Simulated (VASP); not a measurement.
Ga2SnO:

```
Ga Sn O
1.0
     3.14407    0.00000    0.00000
    -1.57203    2.72284    0.00000
     0.00000    0.00000    8.23538
Ga Sn O
2 1 1
Direct
  0.00000 0.00000 0.67895
  0.00000 0.00000 0.32105
  0.00000 0.00000 0.00000
  0.33333 0.66667 0.50000
```

The cell was built by a generator and needn't be a form met in nature.

- Program: VASP 6.6.1
- Task: relaxation of cell and atoms
- Functional: PBE
- Potentials or basis: VASP PAW PBE potentials, release 64 (Ga_d, Sn_d, O)
- Cutoff: 520 eV
- k mesh: 6 × 6 × 2
- Occupations: gaussian, width 0.15 eV
- Spin: no spin polarisation

At the start: pressure 3.6 GPa; volume 17.63 Å³/atom.

Question: Where does the relaxation end?

Answer: Over 11 steps the energy falls by 104.8 meV/atom and the volume is 18.73 Å³/atom (+6.2 %); space group P-6m2 (No. 187, to 0.05 Å).

Step by step:
| step | energy change (eV) | largest force (eV/Å) | pressure (GPa) | volume (Å³) |
| --- | --- | --- | --- | --- |
| 1 | 0.0000 | 1.7367 | 3.65 | 70.50 |
| 2 | -0.3827 | 0.6039 | -0.52 | 74.48 |
| 3 | -0.3894 | 0.5245 | -0.78 | 75.35 |
| 4 | -0.3894 | 0.6108 | -0.34 | 75.08 |
| 5 | -0.3896 | 0.5248 | -1.33 | 75.19 |
| 6 | -0.4117 | 0.0221 | 1.02 | 73.88 |
| 7 | -0.4123 | 0.1356 | 0.25 | 74.06 |
| 8 | -0.4121 | 0.0239 | 1.81 | 73.96 |
| 9 | -0.4123 | 0.1224 | 0.76 | 74.02 |
| 10 | -0.4122 | 0.0380 | 0.93 | 74.00 |
| 11 | -0.4191 | 0.0335 | 0.07 | 74.91 |

Final structure:
```
Ga Sn O
1.0
     3.11287    0.00000    0.00000
    -1.55643    2.69582    0.00000
     0.00000    0.00000    8.92614
Ga Sn O
2 1 1
Cartesian
  3.1129 0.0000 5.9137
  0.0000 0.0000 3.0124
  -1.5564 2.6958 0.0000
  0.0000 1.7972 4.4631
```

Caveat: the k mesh is coarse (spacing up to 0.38 Å⁻¹), so the values aren't converged; the relaxation stopped at a loose force limit of 0.08 eV/Å, so its end isn't a converged minimum.

Timing: the PBE cell relaxation behind this (4 atoms in its input) took 61 s on one MPI rank of Intel Xeon Platinum 8488C (Sapphire Rapids). The command was `mpirun -np 1 vasp_std > vasp.out`. The host was shared with other jobs, which can slow a run.
